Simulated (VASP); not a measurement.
A cell of KBr (rock salt) near equilibrium:

```
KBr
1.0
    0.00000     3.27815     3.27815
    3.27815     0.00000     3.27815
    3.27815     3.27815     0.00000
K Br
1 1
Direct
  0.00000   0.00000   0.00000
  0.50000   0.50000   0.50000
```

All values below come from PBEsol GGA, VASP's PBE PAW potentials (set 64) (plane waves; VASP).

```csv
run,ΔE (meV/atom),σxx,σyy,σzz,"largest shear component, with its sign (GPa)",gap (eV)
as it is,0.0,0.00,0.00,0.00,0.00,4.33
after one change,0.9,-0.01,0.00,0.00,-0.20,4.28
```
Stress is in GPa, positive when the cell is compressed; gaps are those on the k-mesh, and 0.00 means metallic.

**Question.** What was changed between the two runs?
A) shear strain γ_yz = +4.0 %
B) isotropic strain of -4.0 %
C) isotropic strain of +2.0 %
D) isotropic strain of -1.0 %

**Answer.** A, shear strain γ_yz = +4.0 %

The compound is KBr in the rock salt structure.
